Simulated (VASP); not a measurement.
# CuS (F-43m) in VASP: single point with r2SCAN

Aim: the single point of CuS with r2SCAN.

Program: VASP 6.6.1. These are calculated values, not measurements. Logs are shortened: lines on timing, memory, paths and dates and some standing lists are left out, and cuts for length are marked.

## (1) The cell of the first run

Symmetry: F-43m, No. 216, cubic system. The conventional cell has a = 5.481 Å, b = 5.481 Å, c = 5.481 Å, α = 90.00°, β = 90.00°, γ = 90.00°. Within 3.1 Å of Cu (site symmetry -43m) lie 4 S at 2.37 Å. Within 3.1 Å of S (site symmetry -43m) lie 4 Cu at 2.37 Å.

## (2) Single point, r2SCAN, collinear spin

Contents of POSCAR:

```
CuS
1.0
    0.0000000000      2.7404711800      2.7404711800
    2.7404711800      0.0000000000      2.7404711800
    2.7404711800      2.7404711800      0.0000000000
Cu S
1 1
Direct
    0.0000000000      0.0000000000      0.0000000000
    0.2500000000      0.2500000000      0.2500000000
```

Contents of INCAR.step1:

```
SYSTEM = CuS
ALGO     = Normal         ! electronic algorithm
EDIFF    = 1E-5           ! SCF threshold, eV
ENCUT    = 660            ! plane-wave cutoff, eV
GGA      = PE             ! functional
GGA_COMPAT= .False.      
ISMEAR   = -1             ! smearing method
ISPIN    = 2              ! spin polarisation
LASPH    = .True.         ! aspherical terms in the spheres
LCHARG   = .False.        ! write CHGCAR
LMAXMIX  = 4              ! l up to which the mixer works
LREAL    = .False.        ! projectors in reciprocal space
LWAVE    = .True.         ! write WAVECAR
MAGMOM   = 1 0            ! initial moments
NBANDS   = 20             ! bands
NELM     = 200            ! most SCF steps
PREC     = Accurate       ! precision mode
SIGMA    = 0.1            ! smearing width, eV
```

Contents of INCAR.step2:

```
SYSTEM = CuS
ALGO     = Normal         ! electronic algorithm
EDIFF    = 1E-6           ! SCF threshold, eV
ENCUT    = 660            ! plane-wave cutoff, eV
GGA_COMPAT= .False.      
ISIF     = 2              ! what is computed and relaxed
ISMEAR   = -1             ! smearing method
ISPIN    = 2              ! spin polarisation
ISTART   = 1            
LASPH    = .True.         ! aspherical terms in the spheres
LCHARG   = .True.         ! write CHGCAR
LELF     = .True.         ! ELF
LMAXMIX  = 4              ! l up to which the mixer works
LMIXTAU  = .True.       
LORBIT   = 11             ! projections on sites
LREAL    = .False.        ! projectors in reciprocal space
LVHAR    = .True.       
LWAVE    = .False.        ! write WAVECAR
MAGMOM   = 1 0            ! initial moments
METAGGA  = R2SCAN         ! meta-GGA
NBANDS   = 20             ! bands
NELM     = 200            ! most SCF steps
PREC     = Accurate       ! precision mode
SIGMA    = 0.1            ! smearing width, eV
```

Contents of KPOINTS:

```
k-points
0
Gamma
  7 7 7
  0 0 0
```

Potentials or basis: VASP PAW PBE potentials, release 64 (Cu, S).

On the command line:

```
$ cat potpaw_PBE.64/Cu/POTCAR potpaw_PBE.64/S/POTCAR > POTCAR
$ cp INCAR.step1 INCAR
$ mpirun -np 1 vasp_std > vasp.out
$ cp INCAR.step2 INCAR
$ mpirun -np 1 vasp_std > vasp.out
```

OUTCAR:

```text
SYSTEM = CuS
   EDIFF = 1E-6
   ENCUT = 660
   ISIF = 2
   ISMEAR = -1
   ISPIN = 2
   ISTART = 1
   LASPH = .True.
   LORBIT = 11
   LREAL = .False.
   METAGGA = R2SCAN
   NELM = 200
   PREC = Accurate

 ion  position               nearest neighbor table
   1  0.000  0.000  0.000-   2 2.37   2 2.37   2 2.37   2 2.37
   2  0.250  0.250  0.250-   1 2.37   1 2.37   1 2.37   1 2.37

  LATTYP: Found a face centered cubic cell.
 ALAT       =     5.4809423600

  Lattice vectors:

 A1 = (   0.0000000000,   2.7404711800,   2.7404711800)
 A2 = (   2.7404711800,   0.0000000000,   2.7404711800)
 A3 = (   2.7404711800,   2.7404711800,   0.0000000000)

Analysis of symmetry for initial positions (statically):
=====================================================================
 Subroutine PRICEL returns:
 Original cell was already a primitive cell.

 Routine SETGRP: Setting up the symmetry group for a
 face centered cubic supercell.

 Subroutine GETGRP returns: Found 24 space group operations
 (whereof 24 operations were pure point group operations)
 out of a pool of 48 trial point group operations.

The static configuration has the point symmetry T_d .

Analysis of symmetry for dynamics (positions and initial velocities):
=====================================================================
 Subroutine PRICEL returns:
 Original cell was already a primitive cell.

 Routine SETGRP: Setting up the symmetry group for a
 face centered cubic supercell.

 Subroutine GETGRP returns: Found 24 space group operations
 (whereof 24 operations were pure point group operations)
 out of a pool of 48 trial point group operations.

The dynamic configuration has the point symmetry T_d .

Analysis of structural, dynamic, and magnetic symmetry:
=====================================================================
 Subroutine PRICEL returns:
 Original cell was already a primitive cell.

 Routine SETGRP: Setting up the symmetry group for a
 face centered cubic supercell.

 Subroutine GETGRP returns: Found 24 space group operations
 (whereof 24 operations were pure point group operations)
 out of a pool of 48 trial point group operations.

The overall configuration has the point symmetry T_d .

 Subroutine INISYM returns: Found 24 space group operations
 (whereof 24 operations are pure point group operations),
 and found     1 'primitive' translations

----------------------------------------------------------------------------------------

                                     Primitive cell

  volume of cell :      41.1629

  direct lattice vectors                    reciprocal lattice vectors
     0.000000000  2.740471180  2.740471180    -0.182450377  0.182450377  0.182450377
     2.740471180  0.000000000  2.740471180     0.182450377 -0.182450377  0.182450377
     2.740471180  2.740471180  0.000000000     0.182450377  0.182450377 -0.182450377

  length of vectors
     3.875611510  3.875611510  3.875611510     0.316013323  0.316013323  0.316013323

  position of ions in fractional coordinates (direct lattice)
     0.000000000  0.000000000  0.000000000
     0.250000000  0.250000000  0.250000000

  ion indices of the primitive-cell ions
   primitive index   ion index
                 1           1
                 2           2

----------------------------------------------------------------------------------------

 KPOINTS: k-points

Automatic generation of k-mesh.
 Grid dimensions read from file:
 generate k-points for:    7    7    7

 Generating k-lattice:

  Cartesian coordinates                     Fractional coordinates (reciprocal lattice)
    -0.026064340  0.026064340  0.026064340     0.142857143  0.000000000  0.000000000
     0.026064340 -0.026064340  0.026064340     0.000000000  0.142857143  0.000000000
     0.026064340  0.026064340 -0.026064340     0.000000000  0.000000000  0.142857143

  Length of vectors
     0.045144760  0.045144760  0.045144760

  Shift w.r.t. Gamma in fractional coordinates (k-lattice)
     0.000000000  0.000000000  0.000000000

 Subroutine IBZKPT returns following result:
 ===========================================

 Found     20 irreducible k-points:

 Following reciprocal coordinates:
            Coordinates               Weight
  0.000000  0.000000  0.000000      1.000000
  0.142857  0.000000  0.000000      8.000000
  0.285714  0.000000  0.000000      8.000000
  0.428571  0.000000  0.000000      8.000000
  0.142857  0.142857  0.000000      6.000000
  0.285714  0.142857  0.000000     24.000000
[... 12 lines left out ...]
 -0.428571  0.428571  0.142857     24.000000
 -0.285714  0.428571  0.142857     24.000000
   k-points           NKPTS =     20   k-points in BZ     NKDIM =     20   number of bands    NBANDS=     20
   number of dos      NEDOS =    301   number of ions     NIONS =      2
   total plane-waves  NPLWV =  32768
   dimension x,y,z NGX =    32 NGY =   32 NGZ =   32
   dimension x,y,z NGXF=    64 NGYF=   64 NGZF=   64
   ions per type =               1   1
   NGX,Y,Z   is equivalent  to a cutoff of  13.73, 13.73, 13.73 a.u.
   NGXF,Y,Z  is equivalent  to a cutoff of  27.45, 27.45, 27.45 a.u.
 SYSTEM =  CuS
   PREC   = accura    normal or accurate (medium, high low for compatibility)
   ISTART =      1    job   : 0-new  1-cont  2-samecut
   ICHARG =      0    charge: 1-file 2-atom 10-const
   ISPIN  =      2    spin polarized calculation?
   LNONCOLLINEAR =      F non collinear calculations
   LSORBIT =      F    spin-orbit coupling
   LASPH  =      T    aspherical Exc in radial PAW
   ENCUT  =  660.0 eV  48.51 Ry    6.96 a.u.   8.12  8.12  8.12*2*pi/ulx,y,z
   NELM   =    200;   NELMIN=  2; NELMDL=  0     # of ELM steps
   EDIFF  = 0.1E-05   stopping-criterion for ELM
   LREAL  =      F    real-space projection
   EDIFFG = 0.1E-04   stopping-criterion for IOM
   NSW    =      0    number of steps for IOM
   IBRION =     -1    ionic relax: 0-MD 1-quasi-New 2-CG
   NFREE  =      0    steps in history (QN), initial steepest desc. (CG)
   ISIF   =      2    stress and relaxation
   ISYM   =      2    0-nonsym 1-usesym 2-fastsym
   POTIM  = 0.5000    time-step for ionic-motion
   TEBEG  =    0.0;   TEEND  =   0.0 temperature during run
   PSTRESS=    0.0 pullay stress
   NELECT =      17.0000    total number of electrons
   NUPDOWN=      -1.0000    fix difference up-down
   EMIN   =  10.00;   EMAX   =-10.00  energy-range for DOS
   EFERMI =   0.00;   METHOD = LEGACY
   ISMEAR =    -1;   SIGMA  =   0.10  broadening in eV -4-tet -1-fermi 0-gaus
   EFERMI_NEDOS =   21; number of points for ismear=-14 and -15
   IALGO  =     38    algorithm
   IMIX   =      4    mixing-type and parameters
     AMIX     =   0.40;   BMIX     =  1.00
     AMIX_MAG =   1.60;   BMIX_MAG =  1.00
  volume/ion in A,a.u.               =      20.58       138.89
  Fermi-wavevector in a.u.,A,eV,Ry     =   1.219147  2.303853 20.222587  1.486318
  Thomas-Fermi vector in A             =   2.354409
   LORBIT       =     11    0 simple, 1 ext, 2 COOP (PROOUT), +10 PAW based schemes
   METAGGA = R2SCAN    functional components
   LHFCALC =     F    Hartree Fock is set to
   AEXX    =    0.0000 exact exchange contribution
   IVDW    =     0    specifies the selected vdW correction
   LEPSILON=     F    determine dielectric tensor
   LRPA    =     F    only Hartree local field effects (RPA)
 spin polarized calculation
  energy-cutoff  :      660.00
  volume of cell :       41.16
 maximum number of plane-waves:      1600
   NGX = 17   NGY = 17   NGZ = 17

 number of electron      17.0000007 magnetization      -0.0000323

 Free energy of the ion-electron system (eV)
  ---------------------------------------------------
  ext. energy  EPLUGINS =         0.00000000
  ---------------------------------------------------
  free energy    TOTEN  =       -19.15655538 eV

  energy without entropy =      -19.08913731  energy(sigma->0) =      -19.12284635

 E-fermi :   2.5536     XC(G=0):  -9.9929

 val. band max:        2.4827411066   @ k =   0.4286   0.2857   0.1429
 cond. band min:       2.5710048303   @ k =  -0.1429   0.1429   0.0000
 fundamental gap:      0.0882637237
 Fermi energy:         2.5535566313

 spin component 1

 k-point     1 :       0.0000    0.0000    0.0000
  band No.  band energies     occupation
      1     -10.8749      1.00000
      2      -1.0021      1.00000
      3      -1.0021      1.00000
      4      -1.0021      1.00000
      5       0.3774      1.00000
      6       0.3774      1.00000
[... 12 lines left out ...]
     19      18.1980      0.00000
     20      20.8524      0.00000
[... 415 lines left out ...]
 k-point    20 :      -0.2857    0.4286    0.1429
  band No.  band energies     occupation
      1      -9.8436      1.00000
      2      -1.6307      1.00000
      3      -1.2927      1.00000
      4      -0.5974      1.00000
      5       0.3052      1.00000
      6       0.4571      1.00000
[... 12 lines left out ...]
     19      22.9959      0.00000
     20      23.8273      0.00000
 Fermi energy:         2.5535566313

 spin component 2

 k-point     1 :       0.0000    0.0000    0.0000
  band No.  band energies     occupation
      1     -10.8749      1.00000
      2      -1.0021      1.00000
      3      -1.0021      1.00000
      4      -1.0021      1.00000
      5       0.3774      1.00000
      6       0.3774      1.00000
[... 12 lines left out ...]
     19      18.1980      0.00000
     20      20.8524      0.00000
[... 415 lines left out ...]
 k-point    20 :      -0.2857    0.4286    0.1429
  band No.  band energies     occupation
      1      -9.8436      1.00000
      2      -1.6307      1.00000
      3      -1.2927      1.00000
      4      -0.5974      1.00000
      5       0.3051      1.00000
      6       0.4571      1.00000
[... 12 lines left out ...]
     19      22.9959      0.00000
     20      23.8273      0.00000

------------------------ aborting loop because EDIFF is reached ----------------------------------------

  FORCE on cell =-STRESS in cart. coord.  units (eV):
  Direction    XX          YY          ZZ          XY          YZ          ZX
  --------------------------------------------------------------------------------------
  -------------------------------------------------------------------------------------
  Total       -2.7595124     -2.7595124     -2.7595124      0.0000000     -0.0000000      0.0000000
  in kB     -107.4081446   -107.4081446   -107.4081446      0.0000000     -0.0000000      0.0000000
  external PRESSURE =    -107.4081446 kB  Pullay stress =       0.0000000 kB

 VOLUME and BASIS-vectors are now :
 -----------------------------------------------------------------------------
  energy-cutoff  :      660.00
  volume of cell :       41.16
      direct lattice vectors                 reciprocal lattice vectors
     0.000000000  2.740471180  2.740471180    -0.182450377  0.182450377  0.182450377
     2.740471180  0.000000000  2.740471180     0.182450377 -0.182450377  0.182450377
     2.740471180  2.740471180  0.000000000     0.182450377  0.182450377 -0.182450377

 POSITION                                       TOTAL-FORCE (eV/Angst)
 -----------------------------------------------------------------------------------
      0.00000      0.00000      0.00000         0.000000      0.000000      0.000000
      1.37024      1.37024      1.37024         0.000000     -0.000000     -0.000000
 -----------------------------------------------------------------------------------
    total drift:                                0.000001      0.000001      0.000001

  FREE ENERGIE OF THE ION-ELECTRON SYSTEM (eV)
  ---------------------------------------------------
  free  energy   TOTEN  =       -19.1565553837 eV

  energy  without entropy=      -19.0891373134  energy(sigma->0) =      -19.12284635

 total charge

# of ion       s       p       d       tot
------------------------------------------
    1        0.370   0.328   9.142   9.840
    2        1.325   2.315   0.000   3.640
--------------------------------------------------
tot          1.695   2.644   9.142  13.480

 magnetization (x)

# of ion       s       p       d       tot
------------------------------------------
    1        0.000  -0.000  -0.000  -0.000
    2       -0.000  -0.000   0.000  -0.000
--------------------------------------------------
tot         -0.000  -0.000  -0.000  -0.000
```

Wall time 3.4 min (1 thread of Intel Xeon (Emerald Rapids), shared host); peak memory 0.24 GiB.

Results:

| Property | Result |
| --- | --- |
| Free energy | -19.1566 eV |
| Pressure | -10.7 GPa |
| Net moment | 0.00 μB per cell |
| Valence electrons inside the program's atomic spheres | Cu 9.84; S 3.64 |

Caveat: the cell stands under tension; the PAW data sets were made with another functional, which shifts forces and pressure a little.
